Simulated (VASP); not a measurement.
Level of theory: PBEsol GGA, VASP's PBE PAW potentials (set 64) (plane waves; VASP).

The input files of a VASP run:

POSCAR:
```
LiC
5.3057680
 -0.3369948606   0.4526236722   0.4999999633
  0.3369948606  -0.4526236722   0.4999999633
  0.3369948606   0.4526236722  -0.4999999633
Li C
2 2
direct
  0.7389051985   0.2389051985   0.5000000000
  0.2610948015   0.7610948015   0.5000000000
  0.8689617678   0.0000000000   0.8689617678
  0.1310382322   0.0000000000   0.1310382322
```

### INCAR
```
SYSTEM = LiC
PREC = Accurate
ENCUT = 520
EDIFF = 1E-7
NELM = 100
ALGO = Normal
LREAL = .FALSE.
LASPH = .TRUE.
ISMEAR = 0
SIGMA = 0.05
GGA = PS
LWAVE = .FALSE.
LCHARG = .FALSE.
LORBIT = 11
ICHARG = 11
```

**KPOINTS**
```
k-points along high-symmetry lines
8
Line-mode
Reciprocal
  0.000000   0.000000   0.000000 ! GAMMA
  0.500000   0.500000  -0.500000 ! X

  0.500000   0.500000  -0.500000 ! X
  0.363480   0.636520  -0.363480 ! F_2

 -0.363480   0.363480   0.363480 ! SIGMA_0
  0.000000   0.000000   0.000000 ! GAMMA

  0.000000   0.000000   0.000000 ! GAMMA
  0.452863  -0.452863   0.452863 ! Y_0

  0.547137   0.452863  -0.452863 ! U_0
  0.500000   0.500000  -0.500000 ! X

  0.000000   0.000000   0.000000 ! GAMMA
  0.000000   0.500000   0.000000 ! R

  0.000000   0.500000   0.000000 ! R
  0.250000   0.250000   0.250000 ! W

  0.250000   0.250000   0.250000 ! W
  0.500000   0.000000   0.000000 ! S

  0.500000   0.000000   0.000000 ! S
  0.000000   0.000000   0.000000 ! GAMMA

  0.000000   0.000000   0.000000 ! GAMMA
  0.000000   0.000000   0.500000 ! T

  0.000000   0.000000   0.500000 ! T
  0.250000   0.250000   0.250000 ! W
```

POTCAR, in this order: Li_sv C (PBE.64 set). Program: vasp_std. Read from the step before: CHGCAR.

Output of the run:

**OUTCAR**
```
 ion  position               nearest neighbor table
   1  0.739  0.239  0.500-   3 2.18   4 2.18   2 2.54
   2  0.261  0.761  0.500-   3 2.18   4 2.18   1 2.54
   3  0.869  0.000  0.869-   4 1.26   1 2.18   2 2.18
   4  0.131  0.000  0.131-   3 1.26   2 2.18   1 2.18
  LATTYP: Found a body centered orthorhombic cell.
 ALAT       =     3.5760330946
 B/A-ratio  =     1.3431174334
 C/A-ratio  =     1.4837020437
 Subroutine PRICEL returns:
 Original cell was already a primitive cell.
 Subroutine GETGRP returns: Found  8 space group operations
The static configuration has the point symmetry D_2h.
The dynamic configuration has the point symmetry D_2h.
 Subroutine INISYM returns: Found  8 space group operations
   k-points           NKPTS =     88   k-points in BZ     NKDIM =     88   number of bands    NBANDS=     11
   number of dos      NEDOS =    301   number of ions     NIONS =      4
   total plane-waves  NPLWV =  27000
   dimension x,y,z NGX =    30 NGY =   30 NGZ =   30
   dimension x,y,z NGXF=    60 NGYF=   60 NGZF=   60
   ions per type =               2   2
   PREC   = accura    normal or accurate (medium, high low for compatibility)
   ISTART =      0    job   : 0-new  1-cont  2-samecut
   ICHARG =     11    charge: 1-file 2-atom 10-const
   ISPIN  =      1    spin polarized calculation?
...
```

**OSZICAR**
```
       N       E                     dE             d eps       ncg     rms          rms(c)
DAV:   1     0.352531421159E+02    0.35253E+02   -0.64279E+03  1936   0.125E+03
DAV:   2    -0.161842649062E+02   -0.51437E+02   -0.48980E+02  2405   0.220E+02
DAV:   3    -0.225935444037E+02   -0.64093E+01   -0.63851E+01  3529   0.572E+01
DAV:   4    -0.228125048871E+02   -0.21896E+00   -0.21880E+00  2592   0.122E+01
DAV:   5    -0.228187447540E+02   -0.62399E-02   -0.62395E-02  2940   0.172E+00
DAV:   6    -0.228188515195E+02   -0.10677E-03   -0.10676E-03  2538   0.221E-01
DAV:   7    -0.228188547024E+02   -0.31829E-05   -0.31829E-05  3076   0.320E-02
DAV:   8    -0.228188547678E+02   -0.65420E-07   -0.65418E-07  2443   0.455E-03
   1 F= -.22818855E+02 E0= -.22818855E+02  d E =-.144079E-15
```

OUTCAR:
```
 val. band max:       -0.0270935175   @ k =   0.2500   0.2500   0.2500

 cond. band min:       3.1194386025   @ k =   0.0000   0.0000   0.0000



 k-point     1 :       0.0000    0.0000    0.0000
  band No.  band energies     occupation
      1     -42.5113      2.00000
      2     -42.4577      2.00000
      3     -12.2646      2.00000
      4      -2.1908      2.00000
      5      -1.9559      2.00000
      6      -0.4224      2.00000
      7      -0.3034      2.00000
      8       3.1194      0.00000
      9       6.4036      0.00000
     10       7.7854      0.00000
     11       9.7713      0.00000

 k-point     2 :       0.0714    0.0714   -0.0714
  band No.  band energies     occupation
      1     -42.5097      2.00000
      2     -42.4591      2.00000
      3     -12.2477      2.00000
      4      -2.3332      2.00000
      5      -2.0253      2.00000
      6      -0.3761      2.00000
      7      -0.3527      2.00000
      8       3.3456      0.00000
      9       6.4570      0.00000
     10       7.8520      0.00000
     11       9.8458      0.00000

 k-point     3 :       0.1429    0.1429   -0.1429
  band No.  band energies     occupation
      1     -42.5051      2.00000
      2     -42.4633      2.00000
      3     -12.2001      2.00000
      4      -2.6856      2.00000
      5      -2.1782      2.00000
      6      -0.4881      2.00000
      7      -0.2954      2.00000
      8       3.9448      0.00000
      9       6.6113      0.00000
     10       8.0297      0.00000
     11       9.9721      0.00000

 k-point     4 :       0.2143    0.2143   -0.2143
  band No.  band energies     occupation
      1     -42.4987      2.00000
      2     -42.4691      2.00000
      3     -12.1310      2.00000
      4      -3.1121      2.00000
      5      -2.3213      2.00000
      6      -0.6767      2.00000
      7      -0.2777      2.00000
      8       4.7679      0.00000
      9       6.8473      0.00000
     10       8.2252      0.00000
...
```

The density is held fixed in this step, so its total energy and stress have no physical meaning.

The structure comes from a computed database's LiC entry (Immm); how it stands against other phases isn't given here. It was relaxed first.
